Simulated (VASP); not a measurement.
Method: r2SCAN meta-GGA, VASP's PBE PAW potentials (set 64) (plane waves; VASP).

VASP ran on this input.

### POSCAR
```
CsAu
1
    4.2828500000     0.0000000000     0.0000000000
    0.0000000000     4.2828500000     0.0000000000
    0.0000000000     0.0000000000     4.2828500000
Cs Au
1 1
Direct
  0.0000000000   0.0000000000   0.0000000000
  0.5000000000   0.5000000000   0.5000000000
```

File KPOINTS:
```
Automatic mesh
0
gamma
6 6 6
```

INCAR:
```
ALGO=Normal
EDIFF=1E-6
EDIFFG=-0.01
ENCUT=400
IBRION=2
ISIF=3
ISMEAR=0
LASPH=.True.
LCHARG=.False.
LMAXMIX=6
LMIXTAU=.True.
LREAL=.False.
LWAVE=.False.
METAGGA=R2SCAN
NELM=100
NSW=60
PREC=Accurate
SIGMA=0.05
SYSTEM=CsAu
```

POTCAR, in this order: Cs_sv Au (PBE.64 set). Program: vasp_std.

The resulting files:

File OUTCAR:
```
 ion  position               nearest neighbor table
   1  0.000  0.000  0.000-
   2  0.500  0.500  0.500-
  LATTYP: Found a simple cubic cell.
 ALAT       =     4.2828500000
 Subroutine PRICEL returns:
 Original cell was already a primitive cell.
 Subroutine GETGRP returns: Found 48 space group operations
The static configuration has the point symmetry O_h .
The dynamic configuration has the point symmetry O_h .
 Subroutine INISYM returns: Found 48 space group operations
 Subroutine IBZKPT returns following result:
 Found     20 irreducible k-points:

 Following reciprocal coordinates:
            Coordinates               Weight
  0.000000  0.000000  0.000000      1.000000
  0.166667  0.000000  0.000000      6.000000
  0.333333  0.000000  0.000000      6.000000
  0.500000  0.000000  0.000000      3.000000
  0.166667  0.166667  0.000000     12.000000
  0.333333  0.166667  0.000000     24.000000
  0.500000  0.166667  0.000000     12.000000
  0.333333  0.333333  0.000000     12.000000
  0.500000  0.333333  0.000000     12.000000
  0.500000  0.500000  0.000000      3.000000
  0.166667  0.166667  0.166667      8.000000
  0.333333  0.166667  0.166667     24.000000
  0.500000  0.166667  0.166667     12.000000
  0.333333  0.333333  0.166667     24.000000
  0.500000  0.333333  0.166667     24.000000
  0.500000  0.500000  0.166667      6.000000
  0.333333  0.333333  0.333333      8.000000
  0.500000  0.333333  0.333333     12.000000
  0.500000  0.500000  0.333333      6.000000
  0.500000  0.500000  0.500000      1.000000
   k-points           NKPTS =     20   k-points in BZ     NKDIM =     20   number of bands    NBANDS=     14
   number of dos      NEDOS =    301   number of ions     NIONS =      2
   total plane-waves  NPLWV =  21952
   dimension x,y,z NGX =    28 NGY =   28 NGZ =   28
...
```

### OSZICAR
```
       N       E                     dE             d eps       ncg     rms          rms(c)
DAV:   1     0.219364314609E+02    0.21936E+02   -0.80821E+03   560   0.105E+03
DAV:   2    -0.776699905702E+02   -0.99606E+02   -0.94637E+02   764   0.200E+02
DAV:   3    -0.824021761140E+02   -0.47322E+01   -0.47206E+01   650   0.459E+01
DAV:   4    -0.824394895793E+02   -0.37313E-01   -0.37308E-01   650   0.452E+00
DAV:   5    -0.824398747077E+02   -0.38513E-03   -0.38513E-03   668   0.479E-01    0.312E+00
DAV:   6    -0.768725118422E+02    0.55674E+01   -0.29013E+00   560   0.145E+01    0.223E+00
DAV:   7    -0.762631616145E+02    0.60935E+00   -0.29716E-01   596   0.501E+00    0.115E+00
DAV:   8    -0.763013652028E+02   -0.38204E-01   -0.36481E-01   584   0.445E+00    0.679E-01
DAV:   9    -0.758872494306E+02    0.41412E+00   -0.46603E-01   584   0.532E+00    0.401E-01
DAV:  10    -0.762908482925E+02   -0.40360E+00   -0.19754E-01   578   0.327E+00    0.144E-01
DAV:  11    -0.763369919315E+02   -0.46144E-01   -0.35663E-02   608   0.179E+00    0.138E-01
DAV:  12    -0.763375928859E+02   -0.60095E-03   -0.12697E-03   620   0.287E-01    0.913E-02
DAV:  13    -0.763392518491E+02   -0.16590E-02   -0.20717E-03   578   0.477E-01    0.271E-02
DAV:  14    -0.763396478712E+02   -0.39602E-03   -0.13925E-03   572   0.402E-01    0.130E-02
DAV:  15    -0.763402491968E+02   -0.60133E-03   -0.29285E-04   584   0.200E-01    0.399E-03
DAV:  16    -0.763402548957E+02   -0.56990E-05   -0.13647E-05   608   0.439E-02    0.328E-03
DAV:  17    -0.763402628629E+02   -0.79672E-05   -0.26733E-06   464   0.201E-02    0.200E-03
DAV:  18    -0.763402628795E+02   -0.16588E-07   -0.74803E-07   340   0.678E-03
   1 F= -.76340263E+02 E0= -.76340263E+02  d E =-.763403E+02
       N       E                     dE             d eps       ncg     rms          rms(c)
DAV:   1    -0.763409945834E+02   -0.73172E-03   -0.14404E-02   560   0.993E-01    0.176E-01
DAV:   2    -0.763403165641E+02    0.67802E-03   -0.27115E-03   572   0.378E-01    0.480E-02
DAV:   3    -0.763402945244E+02    0.22040E-04   -0.10151E-04   572   0.772E-02    0.354E-02
DAV:   4    -0.763402212870E+02    0.73237E-04   -0.10705E-04   620   0.824E-02    0.526E-03
DAV:   5    -0.763402940908E+02   -0.72804E-04   -0.39710E-05   572   0.623E-02    0.385E-03
DAV:   6    -0.763402976121E+02   -0.35212E-05   -0.41221E-06   582   0.228E-02    0.277E-03
DAV:   7    -0.763403006174E+02   -0.30053E-05   -0.20922E-06   466   0.148E-02    0.791E-04
DAV:   8    -0.763403008071E+02   -0.18970E-06   -0.37773E-07   358   0.576E-03
   2 F= -.76340301E+02 E0= -.76340301E+02  d E =-.379276E-04
```

File OUTCAR:
```
------------------------ aborting loop because EDIFF is reached ----------------------------------------
  FORCE on cell =-STRESS in cart. coord.  units (eV):
  Direction    XX          YY          ZZ          XY          YZ          ZX
  --------------------------------------------------------------------------------------
  Total       -0.0116279     -0.0116279     -0.0116279      0.0000000      0.0000000      0.0000000
  in kB       -0.2376046     -0.2376046     -0.2376046      0.0000000      0.0000000      0.0000000
  external PRESSURE =      -0.2376046 kB  Pullay stress =       0.0000000 kB
  volume of cell :       78.41
      direct lattice vectors                 reciprocal lattice vectors
     4.280089294  0.000000000  0.000000000     0.233639985 -0.000000000  0.000000000
     0.000000000  4.280089294  0.000000000    -0.000000000  0.233639985  0.000000000
    -0.000000000 -0.000000000  4.280089294    -0.000000000 -0.000000000  0.233639985
 POSITION                                       TOTAL-FORCE (eV/Angst)
 -----------------------------------------------------------------------------------
      0.00000      0.00000      0.00000        -0.000000      0.000000      0.000000
      2.14004      2.14004      2.14004         0.000000     -0.000000      0.000000
 -----------------------------------------------------------------------------------
    total drift:                                0.000000      0.000000      0.000000
  FREE ENERGIE OF THE ION-ELECTRON SYSTEM (eV)
  ---------------------------------------------------
  free  energy   TOTEN  =       -76.3403008071 eV

  energy  without entropy=      -76.3403008071  energy(sigma->0) =      -76.34030081

 reached required accuracy - stopping structural energy minimisation
```
(Selected blocks of OUTCAR.)

File CONTCAR:
```
CsAu
   1.00000000000000
     4.2800892941607005    0.0000000000000000    0.0000000000000000
     0.0000000000000000    4.2800892941607005    0.0000000000000000
    -0.0000000000000000   -0.0000000000000000    4.2800892941607005
  Cs              Au
     1     1
Direct
     0.0000000000000000    0.0000000000000000    0.0000000000000000
     0.5000000000000000    0.5000000000000000    0.5000000000000000
```

The structure comes from a computed database's CsAu entry (Pm-3m); how it stands against other phases isn't given here. This run relaxes it. Symmetry was kept, so distortions that lower it aren't found.
